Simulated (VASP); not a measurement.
# La3AlN in VASP: single point with r2SCAN

Aim: the single point of La3AlN with r2SCAN.

Everything below comes from runs of VASP 6.6.1. Logs are shortened: lines on timing, memory, paths and dates and some standing lists are left out, and cuts for length are marked.

## 1. The cell of the first run

The typed cell holds 5 atoms: a = 5.103 Å, b = 5.103 Å, c = 5.103 Å, α = 90.00°, β = 90.00°, γ = 90.00°.

## 2. Single point, r2SCAN

File POSCAR:

```
La3AlN
1.0
    5.1026453676      0.0000372545     -0.0001240324
    0.0000372826      5.1028082213     -0.0000592973
   -0.0001235361     -0.0000587098      5.1025242961
La N Al
3 1 1
Direct
    0.5026617929      0.5000167687      0.0004039675
    1.0026552946      0.5000190102      0.5004078190
    0.5026588081      0.0000133518      0.5004094024
    0.5026561828      0.5000189392      0.5004048372
    0.0026559215      1.0000179301      0.0004099738
```

File INCAR.step1:

```
SYSTEM = La3AlN
ALGO = Normal
EDIFF = 1E-5
ENCUT = 660
GGA = PE
GGA_COMPAT = .False.
ISMEAR = -1
LASPH = .True.
LCHARG = .False.
LMAXMIX = 6
LREAL = .False.
LWAVE = .True.
NBANDS = 28
NELM = 200
PREC = Accurate
SIGMA = 0.1
```

File INCAR.step2:

```
SYSTEM = La3AlN
ALGO = Normal
EDIFF = 1E-6
ENCUT = 660
GGA_COMPAT = .False.
ISIF = 2
ISMEAR = -1
ISTART = 1
LASPH = .True.
LCHARG = .False.
LMAXMIX = 6
LMIXTAU = .True.
LREAL = .False.
LWAVE = .False.
METAGGA = R2SCAN
NBANDS = 28
NELM = 200
PREC = Accurate
SIGMA = 0.1
```

File KPOINTS:

```
Automatic mesh
0
Gamma
  4 4 4
  0.5 0.5 0.5
```

Potentials or basis: VASP PAW PBE potentials, release 64 (La, N, Al).

Started as:

```sh
$ cat potpaw_PBE.64/La/POTCAR potpaw_PBE.64/N/POTCAR potpaw_PBE.64/Al/POTCAR > POTCAR
$ cp INCAR.step1 INCAR
$ mpirun -np 1 vasp_std > vasp.out
$ cp INCAR.step2 INCAR
$ mpirun -np 1 vasp_std > vasp.out
```

OUTCAR:

```text
SYSTEM = La3AlN
   EDIFF = 1E-6
   ENCUT = 660
   ISIF = 2
   ISMEAR = -1
   ISTART = 1
   LASPH = .True.
   LREAL = .False.
   METAGGA = R2SCAN
   NELM = 200
   PREC = Accurate

 ion  position               nearest neighbor table
   1  0.503  0.500  0.000-   4 2.55   4 2.55   2 3.61   2 3.61   3 3.61   3 3.61   2 3.61   3 3.61
                             2 3.61   3 3.61
   2  0.003  0.500  0.500-   4 2.55   4 2.55   1 3.61   1 3.61   3 3.61   1 3.61   3 3.61   3 3.61
                             1 3.61   3 3.61
   3  0.503  0.000  0.500-   4 2.55   4 2.55   1 3.61   1 3.61   2 3.61   1 3.61   2 3.61   2 3.61
                             1 3.61   2 3.61
   4  0.503  0.500  0.500-   1 2.55   1 2.55   2 2.55   2 2.55   3 2.55   3 2.55
   5  0.003  0.000  0.000-

  LATTYP: Found a simple monoclinic cell.
 ALAT       =     5.1026453692
 B/A-ratio  =     1.0000319153
 C/A-ratio  =     1.4141624772
 COS(beta)  =    -0.7070980166

  Lattice vectors:

 A1 = (   5.1026453676,   0.0000372545,  -0.0001240324)
 A2 = (  -0.0000372826,  -5.1028082213,   0.0000592973)
 A3 = (  -5.1025218315,   0.0000214553,  -5.1024002637)

Analysis of symmetry for initial positions (statically):
=====================================================================
 Subroutine PRICEL returns:
 Original cell was already a primitive cell.

 Routine SETGRP: Setting up the symmetry group for a
 simple monoclinic supercell.

 Subroutine GETGRP returns: Found  1 space group operations
 (whereof  1 operations were pure point group operations)
 out of a pool of  4 trial point group operations.

The static configuration has the point symmetry C_1 .

Analysis of symmetry for dynamics (positions and initial velocities):
=====================================================================
 Subroutine PRICEL returns:
 Original cell was already a primitive cell.

 Routine SETGRP: Setting up the symmetry group for a
 simple monoclinic supercell.

 Subroutine GETGRP returns: Found  1 space group operations
 (whereof  1 operations were pure point group operations)
 out of a pool of  4 trial point group operations.

The dynamic configuration has the point symmetry C_1 .

 Subroutine INISYM returns: Found  1 space group operations
 (whereof  1 operations are pure point group operations),
 and found     1 'primitive' translations

----------------------------------------------------------------------------------------

                                     Primitive cell

[... 97 lines left out ...]
   LREAL  =      F    real-space projection
   EDIFFG = 0.1E-04   stopping-criterion for IOM
   NSW    =      0    number of steps for IOM
   IBRION =     -1    ionic relax: 0-MD 1-quasi-New 2-CG
   NFREE  =      0    steps in history (QN), initial steepest desc. (CG)
   ISIF   =      2    stress and relaxation
   ISYM   =      2    0-nonsym 1-usesym 2-fastsym
   POTIM  = 0.5000    time-step for ionic-motion
   TEBEG  =    0.0;   TEEND  =   0.0 temperature during run
   PSTRESS=    0.0 pullay stress
   NELECT =      41.0000    total number of electrons
   NUPDOWN=      -1.0000    fix difference up-down
   EMIN   =  10.00;   EMAX   =-10.00  energy-range for DOS
   EFERMI =   0.00;   METHOD = LEGACY
   ISMEAR =    -1;   SIGMA  =   0.10  broadening in eV -4-tet -1-fermi 0-gaus
   EFERMI_NEDOS =   21; number of points for ismear=-14 and -15
   IALGO  =     38    algorithm
   IMIX   =      4    mixing-type and parameters
     AMIX     =   0.40;   BMIX     =  1.00
     AMIX_MAG =   1.60;   BMIX_MAG =  1.00
  volume/ion in A,a.u.               =      26.57       179.31
  Fermi-wavevector in a.u.,A,eV,Ry     =   1.106300  2.090604 16.652164  1.223899
  Thomas-Fermi vector in A             =   2.242799
   LORBIT       =      0    0 simple, 1 ext, 2 COOP (PROOUT), +10 PAW based schemes
   METAGGA = R2SCAN    functional components
   LHFCALC =     F    Hartree Fock is set to
   AEXX    =    0.0000 exact exchange contribution
   IVDW    =     0    specifies the selected vdW correction
   LEPSILON=     F    determine dielectric tensor
   LRPA    =     F    only Hartree local field effects (RPA)
 non-spin polarized calculation
  energy-cutoff  :      660.00
  volume of cell :      132.86
 maximum number of plane-waves:      5125
 NGX is ok and might be reduce to    48
   NGX = 21   NGY = 21   NGZ = 21

 number of electron      41.0000001 magnetization

 Free energy of the ion-electron system (eV)
  ---------------------------------------------------
  ext. energy  EPLUGINS =         0.00000000
  ---------------------------------------------------
  free energy    TOTEN  =      -109.65659750 eV

  energy without entropy =     -109.56618012  energy(sigma->0) =     -109.61138881

 E-fermi :   7.7794     XC(G=0): -10.3951

 val. band max:        7.7409799337   @ k =  -0.1250   0.3750  -0.1250
 cond. band min:       7.9970446581   @ k =  -0.1250   0.3750  -0.1250
 fundamental gap:      0.2560647245
 Fermi energy:         7.7794486265

 k-point     1 :       0.1250    0.1250    0.1250
  band No.  band energies     occupation
      1     -26.1343      2.00000
      2     -25.8476      2.00000
      3     -25.8474      2.00000
      4     -10.2582      2.00000
      5      -9.9137      2.00000
      6      -9.9135      2.00000
[... 733 lines left out ...]
     27       9.9842      0.00000
     28      10.1492      0.00000

 [... further k-points ...]

------------------------ aborting loop because EDIFF is reached ----------------------------------------

  FORCE on cell =-STRESS in cart. coord.  units (eV):
  Direction    XX          YY          ZZ          XY          YZ          ZX
  --------------------------------------------------------------------------------------
  -------------------------------------------------------------------------------------
  Total       -0.1137728     -0.1170382     -0.1117977     -0.0005051      0.0008202      0.0017387
  in kB       -1.3720161     -1.4113945     -1.3481985     -0.0060911      0.0098911      0.0209672
  external PRESSURE =      -1.3772031 kB  Pullay stress =       0.0000000 kB

 VOLUME and BASIS-vectors are now :
 -----------------------------------------------------------------------------
  energy-cutoff  :      660.00
  volume of cell :      132.86
      direct lattice vectors                 reciprocal lattice vectors
     5.102645368  0.000037255 -0.000124032     0.195976778 -0.000001432  0.000004745
     0.000037283  5.102808221 -0.000059297    -0.000001431  0.195970524  0.000002255
    -0.000123536 -0.000058710  5.102524296     0.000004764  0.000002277  0.195981429

 POSITION                                       TOTAL-FORCE (eV/Angst)
 -----------------------------------------------------------------------------------
      2.56492      2.55151      0.00197        -0.000485     -0.000021      0.000153
      0.01351      2.55147      2.55331        -0.000363     -0.000088     -0.000038
      2.56483      0.00006      2.55329        -0.000433      0.000179     -0.000055
      2.56483      2.55149      2.55324         0.000593     -0.000058     -0.000002
      0.01355      0.00009      0.00209         0.000687     -0.000011     -0.000058
 -----------------------------------------------------------------------------------
    total drift:                               -0.003493     -0.000027      0.000095

  FREE ENERGIE OF THE ION-ELECTRON SYSTEM (eV)
  ---------------------------------------------------
  free  energy   TOTEN  =      -109.6565975026 eV

  energy  without entropy=     -109.5661801244  energy(sigma->0) =     -109.61138881
```

OUTCAR.step1:

```text
SYSTEM = La3AlN
   EDIFF = 1E-5
   ENCUT = 660
   GGA = PE
   ISMEAR = -1
   LASPH = .True.
[... 982 lines left out ...]
      2.56483      0.00006      2.55329         0.000367      0.000252      0.000007
      2.56483      2.55149      2.55324        -0.000483      0.000002     -0.000028
      0.01355      0.00009      0.00209        -0.000452      0.000008     -0.000075
 -----------------------------------------------------------------------------------
    total drift:                                0.002426     -0.000144      0.000199

  FREE ENERGIE OF THE ION-ELECTRON SYSTEM (eV)
  ---------------------------------------------------
  free  energy   TOTEN  =       -30.6160960695 eV

  energy  without entropy=      -30.5109373769  energy(sigma->0) =      -30.56351672
```

OSZICAR.step1:

```text
N       E                     dE             d eps       ncg     rms          rms(c)
DAV:   1     0.535295191210E+03    0.53530E+03   -0.16333E+04  1792   0.232E+03
DAV:   2     0.977813600771E+02   -0.43751E+03   -0.42654E+03  2736   0.389E+02
DAV:   3    -0.160433323110E+02   -0.11382E+03   -0.11184E+03  2940   0.220E+02
DAV:   4    -0.331491614190E+02   -0.17106E+02   -0.16877E+02  3536   0.958E+01
DAV:   5    -0.345037320947E+02   -0.13546E+01   -0.13480E+01  3488   0.294E+01    0.109E+01
DAV:   6    -0.307714353726E+02    0.37323E+01   -0.36364E+01  3216   0.270E+01    0.561E+00
DAV:   7    -0.306363433748E+02    0.13509E+00   -0.40385E+00  3280   0.146E+01    0.286E+00
DAV:   8    -0.306229178124E+02    0.13426E-01   -0.44564E-01  3344   0.502E+00    0.807E-01
DAV:   9    -0.306156694758E+02    0.72483E-02   -0.90467E-02  3520   0.195E+00    0.306E-01
DAV:  10    -0.306162164539E+02   -0.54698E-03   -0.12365E-02  3376   0.776E-01    0.146E-01
DAV:  11    -0.306160806862E+02    0.13577E-03   -0.23520E-03  3472   0.292E-01    0.344E-02
DAV:  12    -0.306160942964E+02   -0.13610E-04   -0.18144E-04  3072   0.101E-01    0.107E-02
DAV:  13    -0.306160960695E+02   -0.17731E-05   -0.83448E-06  1936   0.400E-02
   1 F= -.30616096E+02 E0= -.30563517E+02  d E =-.105159E+00
```

It took 22 min on 1 thread of Oxide Virtual Turin-like, shared host; peak memory 0.44 GiB.

Results:

| Item | Value |
| --- | --- |
| Free energy | -109.6566 eV |
| Pressure | -0.1 GPa |
| Band gap on the k mesh | zero (an odd number of electrons rules out a gap without spin polarisation) |

Levels at points of the mesh, in eV from the Fermi level:
```
           k point  band 18  band 19  band 20  band 21  band 22  band 23
(0.12, 0.12, 0.12)    -0.97    -0.91    -0.91    -0.47    -0.47     0.46
```

Caveat: the PAW data sets were made with another functional, which shifts forces and pressure a little; spin-orbit coupling is left out, which moves the levels of the heavy elements.

The gap in the log of VASP goes by the Fermi energy; the results here count the filled bands.